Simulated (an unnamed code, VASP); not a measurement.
# Cross-check of Al3GaO6 between VASP and the unnamed code

Wanted: the spread between two codes on one cell, functional and k mesh. The cell is generated by rule, not measured, and may not be a known phase. The cell is taken from a series of runs on this material, whose earlier steps may have relaxed, scaled, displaced or heated it; both programs get it as it stands.

Method: plane waves, with VASP 6.6.1 beside it; LDA, in the unnamed code.

The structure was built from a prototype and need not be the compound's stable phase.

## (1) The structure

Symmetry: R3, No. 146, trigonal system. Conventional cell: a = 4.784 Å, b = 4.784 Å, c = 12.991 Å, α = 90.00°, β = 90.00°, γ = 120.00°. O has 3 Al at 1.85 to 1.94 Å and 1 Ga at 2.07 Å nearest. Nearest to O lie 3 Al at 1.85 to 1.96 Å and 1 Ga at 1.89 Å. Nearest to Al lie 6 O at 1.85 to 1.94 Å. Nearest to Al lie 6 O at 1.85 to 1.96 Å. Al has 6 O at 1.85 to 1.95 Å nearest. Nearest to Ga lie 6 O at 1.89 to 2.07 Å. Farther neighbours and most contacts between anions are not listed.

## (2) the unnamed code: zone-centre phonons, LDA

The unnamed code runs on its PAW soft_1 files.

Second derivatives magnify differences that forces hide, and they need a tight electronic threshold.

Contents of input.yaml:

```yaml
crystal:
  lattice:
    - [2.3921099375, 1.3810853164, 4.3303783163]
    - [-2.3921099375, 1.3810853164, 4.3303783163]
    - [0.0, -2.7621706327, 4.3303783163]
  atoms:
    - { symbol: O, position: [0.5559074536, 0.9347071292, 0.2513735689] }
    - { symbol: O, position: [0.2513735689, 0.5559074536, 0.9347071292] }
    - { symbol: O, position: [0.9347071292, 0.2513735689, 0.5559074536] }
    - { symbol: O, position: [0.4431197411, 0.0424389684, 0.7645983344] }
    - { symbol: O, position: [0.7645983344, 0.4431197411, 0.0424389684] }
    - { symbol: O, position: [0.0424389684, 0.7645983344, 0.4431197411] }
    - { symbol: Al, position: [0.1509367577, 0.1509367577, 0.1509367577] }
    - { symbol: Al, position: [0.646806368, 0.646806368, 0.646806368] }
    - { symbol: Al, position: [0.8520052142, 0.8520052142, 0.8520052142] }
    - { symbol: Ga, position: [0.3581064645, 0.3581064645, 0.3581064645] }
kpoints:
  mp_grid: { grid: [6, 6, 6] }
hamiltonian:
  xc: lda
  pseudopotentials: { kind: paw, paw: { folder: soft_1 }, xc_functional: pbe }
scf:
  occupations: { method: fixed }
output:
  eigenvalues: true
phonons:
  method: dfpt
  dielectric: true
  rigid_motions: translations
```

Command:

```
> dft run input.yaml --threads 8 --pin off --max-ram 20480MiB --backend cpu --events-out ev --progress --plain --runs-dir out
```

Numbers of over 12 decimals in the logs are rounded to 6 here.

Log:

```text
Engine: dft, aarch64-unknown-linux-gnu
Pseudopotentials: kind: paw
Pseudopotential: O, paw, valence charge 6, recommended cutoff 420 eV (normal), soft_1/O.paw
Pseudopotential: Al, paw, valence charge 3, recommended cutoff 420 eV (normal), soft_1/Al.paw
Pseudopotential: Ga, paw, valence charge 13, recommended cutoff 420 eV (normal), soft_1/Ga.paw
Functional definition: SPW92
  exchange = slater_x
  correlation = pw_c
Crystal: 10 atoms, lattice volume = 85.838 Å³
Basis set: ecut = 420 eV, 1653 PW (Γ), exchange–correlation on 72×72×72 points (8 copies of the dense FFT grid, shifted against one another)
Bands: 39, of which v1, the nominal top of the filled ones, is band 29 counted from 1 (28 counted from 0)
Symmetry: 3 space group operations
k-points: 112 of 216 (irreducible under 1 space group operation, time reversal used)
Non-local potential: O, projectors of the file, l = 0: 2, l = 1: 2, l = 2: 1
Non-local potential: Al, projectors of the file, l = 0: 2, l = 1: 2, l = 2: 1
Non-local potential: Ga, projectors of the file, l = 0: 2, l = 1: 2, l = 2: 3, l = 3: 1
PAW form: soft (Blöchl's): semilocal exchange-correlation on the pseudo side does not see the compensation charge
PAW frozen core: O, regenerated for the run's functional, and the local potential with it (the file was generated under x = pbe(κ = 0.804, μ = 0.219515), c = pbe(β = 0.066725))
PAW frozen core: Al, regenerated for the run's functional, and the local potential with it (the file was generated under x = pbe(κ = 0.804, μ = 0.219515), c = pbe(β = 0.066725))
PAW frozen core: Ga, regenerated for the run's functional, and the local potential with it (the file was generated under x = pbe(κ = 0.804, μ = 0.219515), c = pbe(β = 0.066725))
PAW one-centre angular grid: O, 110 points (default); XC on 64 Gauss nodes
PAW one-centre angular grid: Al, 110 points (default); XC on 64 Gauss nodes
PAW one-centre angular grid: Ga, 590 points (default); XC on 64 Gauss nodes
Initial density: superposition of atomic densities (chi_scale 0.1, normalization cell, long waves kept (reshape's long-wave potential 0.07 eV rms))
Initial wavefunctions: pseudopotential atomic-orbital guess
Functional: x = slater, c = lda
SCF iter   1: F=—  HF=-8594.453409 eV  |F-HF|=—  |Δ(HF+E_count)|=         —  Δρ=1.26e-1  dr2=9.77e0  ethr=3.10e-3  ⟨swp⟩=5.0  Hψ=15618  notcnv=0  defer=778
preconditioner: auto → Resta (q_TF=auto, 2.556 Å⁻¹)  ε∞=3.5  [insulator: Δε(μ)=5.729 eV  Ē_g=19.390 eV  n_scr=20 (ndim 8)  ℏωp=30.5 eV  f_vac=0.000  ε∞_Penn≈3.5]
SCF iter   2: F=—  HF=-8591.449800 eV  |F-HF|=—  |Δ(HF+E_count)|=    3.00e0  Δρ=4.87e-2  dr2=1.19e0  ethr=3.10e-3  ⟨swp⟩=2.5  Hψ=9277  notcnv=0  defer=772
SCF iter   3: F=—  HF=-8590.933550 eV  |F-HF|=—  |Δ(HF+E_count)|=   5.16e-1  Δρ=1.82e-2  dr2=2.17e-1  ethr=2.05e-3  ⟨swp⟩=2.0  Hψ=4253  notcnv=0  defer=878
SCF iter   4: F=—  HF=-8590.854455 eV  |F-HF|=—  |Δ(HF+E_count)|=   7.91e-2  Δρ=4.12e-3  dr2=6.53e-3  ethr=3.74e-4  ⟨swp⟩=2.1  Hψ=6833  notcnv=0  defer=890
SCF iter   5: F=—  HF=-8590.859613 eV  |F-HF|=—  |Δ(HF+E_count)|=   5.16e-3  Δρ=1.87e-3  dr2=2.10e-3  ethr=1.13e-5  ⟨swp⟩=3.0  Hψ=7341  notcnv=0  defer=896
SCF iter   6: F=—  HF=-8590.857345 eV  |F-HF|=—  |Δ(HF+E_count)|=   2.27e-3  Δρ=2.43e-4  dr2=3.52e-5  ethr=3.62e-6  ⟨swp⟩=2.0  Hψ=7072  notcnv=0  defer=896
SCF iter   7: F=—  HF=-8590.857402 eV  |F-HF|=—  |Δ(HF+E_count)|=   5.70e-5  Δρ=6.38e-5  dr2=3.86e-6  ethr=6.07e-8  ⟨swp⟩=2.0  Hψ=6793  notcnv=0  defer=864
SCF iter   8: F=—  HF=-8590.857402 eV  |F-HF|=—  |Δ(HF+E_count)|=   2.82e-7  Δρ=3.95e-5  dr2=9.53e-7  ethr=6.65e-9  ⟨swp⟩=2.0  Hψ=6944  notcnv=0  defer=505
SCF iter   9: F=—  HF=-8590.857402 eV  |F-HF|=—  |Δ(HF+E_count)|=   1.39e-7  Δρ=2.09e-5  dr2=2.80e-7  ethr=1.64e-9  ⟨swp⟩=2.0  Hψ=7175  notcnv=0  defer=503
SCF iter  10: F=—  HF=-8590.857402 eV  |F-HF|=—  |Δ(HF+E_count)|=   6.10e-8  Δρ=6.40e-6  dr2=2.82e-8  ethr=4.83e-10  ⟨swp⟩=2.8  Hψ=6460  notcnv=0  defer=505
SCF iter  11: F=—  HF=-8590.857402 eV  |F-HF|=—  |Δ(HF+E_count)|=   6.16e-9  Δρ=1.61e-6  dr2=1.62e-9  ethr=4.86e-11  ⟨swp⟩=2.0  Hψ=6583  notcnv=0  defer=506
SCF iter  12: F=-8590.857402 eV  HF=-8590.857402 eV  |F-HF|=1.27e-11  |Δ(HF+E_count)|=  3.62e-10  Δρ=2.07e-7  dr2=2.09e-11  ethr=1.00e-12  ⟨swp⟩=14.4  Hψ=32567  notcnv=0
SCF 1 converged in 12 iterations: F = -8590.857402 eV  dr2 = 2.09e-11
  greatest PAW one-centre occupation: 0.998 electrons in one spin orbital (limit 2), on the Ga atom at site 9 (counted from 0), in its partial waves of l = 2
NSCF: frozen V_eff on 6 k-points
DFPT response loops at Γ: preconditioner auto → none (the input reference at scf.mixing.eps_inf says where Resta's filter doesn't serve); β = 0.50; Broyden in place of MSR1
SCF converged after 12 iterations
Free energy (F): -8590.857402 eV
Harris-Foulkes:  -8590.857402 eV  (|F-HF|=1.27e-11)
Internal energy: -8590.857402 eV  (E = F + TS)
E sigma→0 (E₀):  -8590.857402 eV
Fermi energy:    8.081368 eV
--- Per-component energies (eV) ---
  E_band       = 39.513015
  E_kinetic    = 1220.028955
  E_local      = -3394.843042  (includes V_loc(G=0)·N_el)
  E_nonlocal   = 272.265550
  E_hartree    = 1676.539375
  E_xc         = -606.363813
  E_vxc        = -699.770917  (∫ρ·V_xc dr)
  E_paw        = -4176.346245  (= ΣΔE_a)
  E_vpaw       = -711.250656  (= ΣTr[D̂ρ^β])
  E_aug_tail   = 0.004542  (compensation charges beyond the density's cutoff)
  E_ewald      = -3584.619884
  E_core_change = 2.477160  (= ΣΔE_core)
  E_smearing   = -0.000000  (= −TS)
  E_closure    = 0.000000  (closes the sum)
  Σ components = -8590.857402   (vs F -8590.857402, Δ=0.00e0)
--- Band table (eV; the first three rows and the last of 112) ---
  k-point 0: bands = [... 25 lower, 7.6434, 7.9960, 8.0032, 8.0032, 13.2362, 16.3453, 17.6490, 19.1603, ... 6 higher]
  k-point 1: bands = [... 25 lower, 7.3669, 7.7724, 7.9760, 8.0471, 13.8032, 16.6664, 17.5689, 18.6631, ... 6 higher]
  k-point 2: bands = [... 25 lower, 7.2148, 7.5577, 7.8626, 7.9557, 14.7299, 16.8697, 17.6618, 18.2597, ... 6 higher]
  k-point 111: bands = [... 25 lower, 7.5653, 7.5653, 7.8776, 7.8776, 15.0963, 16.2068, 17.8056, 18.9359, ... 6 higher]
--- Phonons (Γ-DFPT): 14 representative perturbations + reference, on 112 of 216 k-points (Σ response iterations 50) ---
  k mesh reduced under 1 symmetry operation, with k and −k counted as one. Each operation leaves every solved perturbation unchanged. A smaller set is not considered because the run solves the response to a homogeneous field
  ASR residual: 1.573e-4 → 0.000e0 eV/Å²; symmetrization residual: 3.141e-5 eV/Å²
  ASR residual per site (eV/Å²): 4.70e-5 3.87e-5 4.18e-5 1.21e-4 1.13e-4 1.17e-4 3.55e-5 3.07e-5 4.42e-5 1.57e-4
  Γ frequencies (cm⁻¹): 0.00 0.00 0.00 223.07 279.31 279.31 355.80 359.30 359.30 398.29 400.59 400.59 418.86 418.86 438.81 438.81 511.99 531.30 531.30 551.09 562.36 562.36 579.74 615.22 615.22 617.95 672.10 733.73 733.73 735.87
  ε∞ (high-frequency dielectric tensor):
        3.505795     0.000000    -0.000000
       -0.000000     3.505795    -0.000000
        0.000000    -0.000000     3.439707
  ε⁰ (static dielectric tensor: ions relaxed, cell fixed):
       10.058825     0.000000     0.000000
       -0.000000    10.058825     0.000000
        0.000000     0.000000    12.904010
  ε⁰ − ε∞ (ionic part):
        6.553030    -0.000000     0.000000
       -0.000000     6.553030     0.000000
        0.000000     0.000000     9.464303
  softest optical mode at Γ: 223.07 cm⁻¹; the repairs (sum rule, projections) moved no ω² at Γ by more than (4.30 cm⁻¹)²
  Born effective charges Z* (e; rows j = field, columns β = displacement):
    site 0:
        -2.13877    0.00267    0.03436
         0.01329   -1.89809    0.28147
         0.03392    0.38269   -2.00338
    site 1:
        -1.95135    0.09491   -0.26095
         0.10553   -2.08551   -0.11098
        -0.34838   -0.16197   -2.00338
    site 2:
        -1.96518   -0.11352    0.22658
        -0.10289   -2.07169   -0.17050
         0.31446   -0.22072   -2.00338
    site 3:
        -2.11790   -0.01152   -0.01863
         0.01802   -1.95155    0.28774
        -0.01865    0.40334   -2.00286
    site 4:
        -1.99032    0.05563   -0.23987
         0.08518   -2.07913   -0.16001
        -0.33998   -0.21782   -2.00286
    site 5:
[...]
site 6:
[...]
site 7:
[...]
site 8:
[...]
site 9:
[...]
Z* charge neutrality: 1.047e-4 e pre-enforcement
  k-mesh period / interband length: 28.7 Å / 1.35 Å = 21.27 at k = (0.0000, 0.0000, 0.0000), direct gap 5.233 eV — 14 or more, which is no proof of convergence
  optical modes at Γ without the LO–TO term, one row a degenerate level:
      ω (cm⁻¹)  modes    IR ((D/Å)²/amu)
[...]
optical modes at Γ + LO–TO along q̂ = [1.0000, 0.0000, 0.0000]:
      ω (cm⁻¹)  modes    IR ((D/Å)²/amu)
[...]
optical modes at Γ + LO–TO along q̂ = [0.0000, 1.0000, 0.0000]:
      ω (cm⁻¹)  modes    IR ((D/Å)²/amu)
[...]
optical modes at Γ + LO–TO along q̂ = [0.0000, 0.0000, 1.0000]:
      ω (cm⁻¹)  modes    IR ((D/Å)²/amu)
[...]
552.39      1             0.0409
        562.36      2            60.5459
        615.22      2             7.7907
        616.08      1             0.0780
        671.78      1             0.0424
        733.73      2             0.1656
        735.74      1             0.0501
        828.83      1            58.6672
```

Run time: 3.4 min. Hardware: 8 threads of Arm Neoverse N1, shared host; peak memory 1.8 GiB.

Reading the cycles: dr2 is the Hartree energy of the density residual (eV), the measure of convergence; HF is the Harris–Foulkes estimate of the energy, which meets the free energy F at convergence.

[end of part 1 of 3]

[Lines on the potential files, build, host, timing and source positions are cut from VASP's logs without a mark.]

[Logs are printed without paths, hosts, clocks, repeated set-up lines and the standing remarks that a program may print on its own settings, such as how far it seeks lower states.]

[Hosts, paths, dates, database ids (printed as entryN), source tags and the programs' standing remarks are cut or masked in the printed files.]

[VASP runs that did not converge can be left out without a line of their own.]
